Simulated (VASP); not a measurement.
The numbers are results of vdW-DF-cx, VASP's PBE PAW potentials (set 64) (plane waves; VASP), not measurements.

The input files of a VASP run:

INCAR:
```
! general
SYSTEM    =  MgF2
PREC      =  Accurate
ENCUT     =  520   ! plane-wave cut-off (eV)
LREAL     =  .False.
LASPH     =  .True.   ! aspherical one-centre terms

! electronic loop
EDIFF     =  1E-7   ! SCF stop (eV)
NELM      =  100
ALGO      =  Normal

! smearing
ISMEAR    =  0   ! Gaussian
SIGMA     =  0.05   ! width (eV)

! functional
GGA       =  CX
LUSE_VDW  =  .True.
AGGAC     =  0.0

! ions
IBRION    =  2   ! conjugate gradients
NSW       =  30   ! most ionic steps
ISIF      =  4
EDIFFG    =  -0.01   ! ionic stop

! output
LWAVE     =  .False.
LCHARG    =  .False.
```

File KPOINTS:
```
Automatic mesh
0
Gamma
5 5 7
0 0 0
```

**POSCAR**
```
MgF2
1
    4.6014837688     0.0000000000     0.0000000000
    0.0000000000     4.6014837688     0.0000000000
    0.0000000000     0.0000000000     3.0413715397
Mg F
2 4
Direct
  0.0000000000   1.0000000000   0.0000000000
  0.5000000000   0.5000000000   0.5000000000
  0.3028076595   0.3028076595   0.0000000000
  0.8028076595   0.1971923405   0.5000000000
  0.1971923405   0.8028076595   0.5000000000
  0.6971923405   0.6971923405   1.0000000000
```

POTCAR, in this order: Mg F (PBE.64 set). Program: vasp_std.

What does the run give for the energy per atom (σ→0), band gap (on the k-mesh)?

```
Property                           Value
------------------------  --------------
energy per atom (σ→0)     -3.552 eV/atom
band gap (on the k-mesh)         7.33 eV
```

**OSZICAR**
```
...
   1 F= -.21310492E+02 E0= -.21310492E+02  d E =-.213105E+02
       N       E                     dE             d eps       ncg     rms          rms(c)
DAV:   1    -0.213106425525E+02   -0.15041E-03   -0.50744E-02   960   0.209E+00    0.823E-02
DAV:   2    -0.213106658178E+02   -0.23265E-04   -0.99193E-04  1108   0.271E-01    0.459E-02
DAV:   3    -0.213106290091E+02    0.36809E-04   -0.26789E-05  1104   0.626E-02    0.127E-02
DAV:   4    -0.213106266543E+02    0.23548E-05   -0.94379E-06  1080   0.305E-02    0.292E-03
DAV:   5    -0.213106267375E+02   -0.83213E-07   -0.60127E-07  1040   0.687E-03
   2 F= -.21310627E+02 E0= -.21310627E+02  d E =-.134583E-03
```

The compound is MgF2 in the rutile structure. This cell is one point of a volume scan, at 0.97 of the reference volume. Symmetry was kept, so distortions that lower it aren't found.
